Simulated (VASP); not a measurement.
VASP runs on Ni3Fe (L1_2) share one base input (PBE GGA, plane waves, VASP's PBE PAW potentials (set 64)) and change the settings named in each case.

**KPOINTS**
```
Automatic
0
gamma
 8 8 8
0 0 0
```

POSCAR:
```
Ni3Fe
1
    3.5514900000     0.0000000000     0.0000000000
    0.0000000000     3.5122190000     0.0000000000
    0.0000000000     0.0000000000     3.6151720000
Fe Ni
1 3
Direct
  0.0000000000   0.0000000000   0.0000000000
  0.0000000000   0.5000000000   0.5000000000
  0.5000000000   0.0000000000   0.5000000000
  0.5164130000   0.5000000000   0.0000000000
```

INCAR:
```
! general
SYSTEM  = Ni3Fe
PREC    = Accurate
ENCUT   = 400
LREAL   = .False.
LASPH   = .True.

! electronic loop
EDIFF   = 1E-6
NELM    = 100
ALGO    = Normal
LMAXMIX = 4

! smearing
ISMEAR  = 1
SIGMA   = 0.1

! functional
GGA     = PE

! spin
ISPIN   = 2
MAGMOM  = 3.0 3*0.7

! ions
ISIF    = 2

! output
LWAVE   = .False.
LCHARG  = .False.
LORBIT  = 10
```

POTCAR, in this order: Fe Ni (PBE.64 set). Program: vasp_std.

```csv
change,E(σ→0) (eV/atom),pressure (GPa),largest force (eV/Å),moment (μB),−TS (eV),plane waves
base run,-6.2433,-2.53,0.434,4.85,-0.0011,840
ENCUT = 200,-5.7287,-119.10,0.232,4.62,-0.0009,300
ENCUT = 250,-6.2119,-15.38,0.422,4.83,-0.0009,424
ENCUT = 450,-6.2423,-2.16,0.435,4.85,-0.0011,1000
ENCUT = 550,-6.2423,-2.00,0.435,4.85,-0.0011,1348
ENCUT = 650,-6.2420,-2.04,0.436,4.85,-0.0011,1727
ENCUT = 700,-6.2420,-2.00,0.436,4.85,-0.0011,1932
```

Left out are runs that ran out of time, are held back, or changed the cell or the kind of run, fixed moments of cells without a moment, rows past the twelfth, gaps on odd meshes, pressures of charged cells and columns that move by less than the noise.

The compound is Ni3Fe in the L1_2 structure. The cell was not relaxed at this level, it is distorted from the ideal structure. The spin order is the one that the start imposed; others were not tried in this run.
